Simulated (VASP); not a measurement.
Output of a VASP run:

OUTCAR:
```
 ion  position               nearest neighbor table
   1  0.000  0.000  0.000-   2 3.46   2 3.46   2 3.46   2 3.46   2 3.46   2 3.46   2 3.46   2 3.46
  LATTYP: Found a simple cubic cell.
 ALAT       =     3.9900000000
 Subroutine PRICEL returns:
 Original cell was already a primitive cell.
 Subroutine GETGRP returns: Found 48 space group operations
The static configuration has the point symmetry O_h .
The dynamic configuration has the point symmetry O_h .
 Subroutine INISYM returns: Found 48 space group operations
 Subroutine IBZKPT returns following result:
 Found     20 irreducible k-points:

 Following reciprocal coordinates:
            Coordinates               Weight
  0.000000  0.000000  0.000000      1.000000
  0.166667  0.000000  0.000000      6.000000
  0.333333  0.000000  0.000000      6.000000
  0.500000  0.000000  0.000000      3.000000
  0.166667  0.166667  0.000000     12.000000
  0.333333  0.166667  0.000000     24.000000
  0.500000  0.166667  0.000000     12.000000
  0.333333  0.333333  0.000000     12.000000
  0.500000  0.333333  0.000000     12.000000
  0.500000  0.500000  0.000000      3.000000
  0.166667  0.166667  0.166667      8.000000
  0.333333  0.166667  0.166667     24.000000
  0.500000  0.166667  0.166667     12.000000
  0.333333  0.333333  0.166667     24.000000
  0.500000  0.333333  0.166667     24.000000
  0.500000  0.500000  0.166667      6.000000
  0.333333  0.333333  0.333333      8.000000
  0.500000  0.333333  0.333333     12.000000
  0.500000  0.500000  0.333333      6.000000
  0.500000  0.500000  0.500000      1.000000
   k-points           NKPTS =     20   k-points in BZ     NKDIM =     20   number of bands    NBANDS=     14
   number of dos      NEDOS =    301   number of ions     NIONS =      2
   total plane-waves  NPLWV =  27000
   dimension x,y,z NGX =    30 NGY =   30 NGZ =   30
   dimension x,y,z NGXF=    60 NGYF=   60 NGZF=   60
   ions per type =               1   1
   PREC   = accura    normal or accurate (medium, high low for compatibility)
   ISTART =      0    job   : 0-new  1-cont  2-samecut
   ICHARG =      2    charge: 1-file 2-atom 10-const
   ISPIN  =      1    spin polarized calculation?
   LNONCOLLINEAR =      F non collinear calculations
   LSORBIT =      F    spin-orbit coupling
   INIWAV =      1    electr: 0-lowe 1-rand  2-diag
   ENCUT  =  520.0 eV  38.22 Ry    6.18 a.u.   7.42  7.42  7.42*2*pi/ulx,y,z
   NELM   =    100;   NELMIN=  2; NELMDL= -5     # of ELM steps
   EDIFF  = 0.1E-05   stopping-criterion for ELM
   LREAL  =      F    real-space projection
   NLSPLINE    = F    spline interpolate recip. space projectors
   LMAXMIX     =    4 max onsite mixed and CHGCAR
   VOSKOWN=      0    Vosko Wilk Nusair interpolation
   EDIFFG = -.1E-01   stopping-criterion for IOM
   NSW    =     60    number of steps for IOM
   NBLOCK =      1;   KBLOCK =     60    inner block; outer block
   IBRION =      2    ionic relax: 0-MD 1-quasi-New 2-CG
   NFREE  =      1    steps in history (QN), initial steepest desc. (CG)
   ISIF   =      3    stress and relaxation
   ISYM   =      2    0-nonsym 1-usesym 2-fastsym
   TEIN   =    0.0    initial temperature
   TEBEG  =    0.0;   TEEND  =   0.0 temperature during run
   SMASS  =  -3.00    Nose mass-parameter (am)
   PSTRESS=    0.0 pullay stress
   NELECT =      20.0000    total number of electrons
   EFERMI =   0.00;   METHOD = LEGACY
   ISMEAR =     0;   SIGMA  =   0.05  broadening in eV -4-tet -1-fermi 0-gaus
   IALGO  =     38    algorithm
   LDIAG  =      T    sub-space diagonalisation (order eigenvalues)
   IMIX   =      4    mixing-type and parameters
     AMIX     =   0.40;   BMIX     =  1.00
     AMIX_MAG =   1.60;   BMIX_MAG =  1.00
     AMIN     =   0.10
   GGA     = PE    functional components
   VOSKOWN =     0    Vosko Wilk Nusair interpolation
   LHFCALC =     F    Hartree Fock is set to
   LHFONE  =     F    Hartree Fock one center treatment
   AEXX    =    0.0000 exact exchange contribution
...
```

File OSZICAR:
```
...
DAV:   7    -0.553483905664E+01    0.25600E-01   -0.14027E-01   572   0.183E+00    0.867E-01
DAV:   8    -0.553559408722E+01   -0.75503E-03   -0.16944E-02   608   0.966E-01    0.136E-01
DAV:   9    -0.553540613071E+01    0.18796E-03   -0.12961E-03   664   0.217E-01    0.730E-02
DAV:  10    -0.553554033425E+01   -0.13420E-03   -0.32030E-04   578   0.105E-01    0.194E-02
DAV:  11    -0.553553806902E+01    0.22652E-05   -0.40713E-05   614   0.478E-02    0.577E-03
DAV:  12    -0.553553862479E+01   -0.55577E-06   -0.35183E-06   590   0.117E-02
   1 F= -.62169216E+01 E0= -.62169216E+01  d E =-.621692E+01
       N       E                     dE             d eps       ncg     rms          rms(c)
DAV:   1    -0.571371829062E+01   -0.17818E+00   -0.33262E+00   560   0.154E+01    0.242E+00
DAV:   2    -0.556701878200E+01    0.14670E+00   -0.28213E-01   560   0.413E+00    0.775E-01
DAV:   3    -0.554414976438E+01    0.22869E-01   -0.81864E-02   560   0.227E+00    0.593E-01
DAV:   4    -0.554358072559E+01    0.56904E-03   -0.17491E-03   566   0.320E-01    0.746E-02
DAV:   5    -0.554352110517E+01    0.59620E-04   -0.54402E-04   596   0.181E-01    0.244E-02
DAV:   6    -0.554351307374E+01    0.80314E-05   -0.30701E-05   566   0.465E-02    0.922E-03
DAV:   7    -0.554351306195E+01    0.11795E-07   -0.14245E-06   400   0.102E-02
   2 F= -.62155732E+01 E0= -.62155732E+01  d E =0.134838E-02
       N       E                     dE             d eps       ncg     rms          rms(c)
DAV:   1    -0.554851596675E+01   -0.50029E-02   -0.11266E-01   560   0.280E+00    0.435E-01
DAV:   2    -0.554343105927E+01    0.50849E-02   -0.10165E-02   560   0.787E-01    0.140E-01
DAV:   3    -0.554267847165E+01    0.75259E-03   -0.28132E-03   560   0.422E-01    0.101E-01
DAV:   4    -0.554267192512E+01    0.65465E-05   -0.66545E-05   566   0.608E-02    0.882E-03
DAV:   5    -0.554266991983E+01    0.20053E-05   -0.15753E-05   590   0.302E-02    0.575E-03
DAV:   6    -0.554266970163E+01    0.21820E-06   -0.68320E-07   280   0.707E-03
   3 F= -.62163417E+01 E0= -.62163417E+01  d E =0.579924E-03
       N       E                     dE             d eps       ncg     rms          rms(c)
DAV:   1    -0.555041651687E+01   -0.77466E-02   -0.17793E-01   560   0.353E+00    0.545E-01
DAV:   2    -0.554241856882E+01    0.79979E-02   -0.16004E-02   560   0.990E-01    0.176E-01
DAV:   3    -0.554123396990E+01    0.11846E-02   -0.44327E-03   560   0.530E-01    0.126E-01
DAV:   4    -0.554122150275E+01    0.12467E-04   -0.10506E-04   566   0.765E-02    0.110E-02
DAV:   5    -0.554121834399E+01    0.31588E-05   -0.24422E-05   590   0.378E-02    0.732E-03
DAV:   6    -0.554121805664E+01    0.28736E-06   -0.10387E-06   310   0.875E-03
   4 F= -.62175937E+01 E0= -.62175937E+01  d E =-.672070E-03
       N       E                     dE             d eps       ncg     rms          rms(c)
DAV:   1    -0.555338404672E+01   -0.12166E-01   -0.28292E-01   560   0.445E+00    0.687E-01
DAV:   2    -0.554066157140E+01    0.12722E-01   -0.25463E-02   560   0.125E+00    0.223E-01
DAV:   3    -0.553877632513E+01    0.18852E-02   -0.70667E-03   560   0.671E-01    0.159E-01
DAV:   4    -0.553875359131E+01    0.22734E-04   -0.16724E-04   566   0.968E-02    0.139E-02
DAV:   5    -0.553874855685E+01    0.50345E-05   -0.38106E-05   584   0.474E-02    0.932E-03
DAV:   6    -0.553874818179E+01    0.37506E-06   -0.16139E-06   430   0.108E-02
   5 F= -.62185306E+01 E0= -.62185306E+01  d E =-.160894E-02
```

### OUTCAR
```
------------------------ aborting loop because EDIFF is reached ----------------------------------------
  Edisp (eV):   -0.67978
  FORCE on cell =-STRESS in cart. coord.  units (eV):
  Direction    XX          YY          ZZ          XY          YZ          ZX
  --------------------------------------------------------------------------------------
  Total      -0.00126    -0.00126    -0.00126     0.00000     0.00000     0.00000
  in kB      -0.03154    -0.03154    -0.03154     0.00000     0.00000     0.00000
  external pressure =       -0.03 kB  Pullay stress =        0.00 kB
  volume of cell :       64.09
      direct lattice vectors                 reciprocal lattice vectors
     4.001876893  0.000000000 -0.000000000     0.249882749 -0.000000000 -0.000000000
     0.000000000  4.001876893 -0.000000000    -0.000000000  0.249882749  0.000000000
     0.000000000  0.000000000  4.001876893     0.000000000  0.000000000  0.249882749
  FREE ENERGIE OF THE ION-ELECTRON SYSTEM (eV)
  ---------------------------------------------------
  free  energy   TOTEN  =        -6.2185305691 eV

  energy  without entropy=       -6.2185305691  energy(sigma->0) =       -6.21853057

 reached required accuracy - stopping structural energy minimisation
```
(Selected blocks of OUTCAR.)

POSCAR:
```
TlBr
1
    3.9900000000     0.0000000000     0.0000000000
    0.0000000000     3.9900000000     0.0000000000
    0.0000000000     0.0000000000     3.9900000000
Tl Br
1 1
Direct
  0.0000000000   0.0000000000   0.0000000000
  0.5000000000   0.5000000000   0.5000000000
```

**Question.** Reconstruct the remaining input files.

**Answer.** Several could match; the one computed here: the input of the run itself, PBE GGA with D4 dispersion, plane waves, VASP's PBE PAW potentials (set 64).

INCAR:
```
PREC = Accurate
ISMEAR = 0
ENCUT = 520   # plane-wave cut-off (eV)
SIGMA = 0.05   # width (eV)
LASPH = .TRUE.   # aspherical one-centre terms
NELM = 100   # most electronic steps
IVDW = 13
NSW = 60   # most ionic steps
LWAVE = .FALSE.
LMAXMIX = 4   # l cut-off of mixed one-centre charges
IBRION = 2
LCHARG = .FALSE.
EDIFFG = -0.01
GGA = PE   # PBE
EDIFF = 1E-6   # SCF stop (eV)
ALGO = Normal
ISIF = 3   # ions, shape and volume
SYSTEM = TlBr
LREAL = .FALSE.
```

**KPOINTS**
```
K-points
0
G
  6 6 6
0 0 0
```

POTCAR, in this order: Tl_d Br (PBE.64 set). Program: vasp_std.

The compound is TlBr in the CsCl type structure. This run relaxes it. Symmetry was kept, so distortions that lower it aren't found.
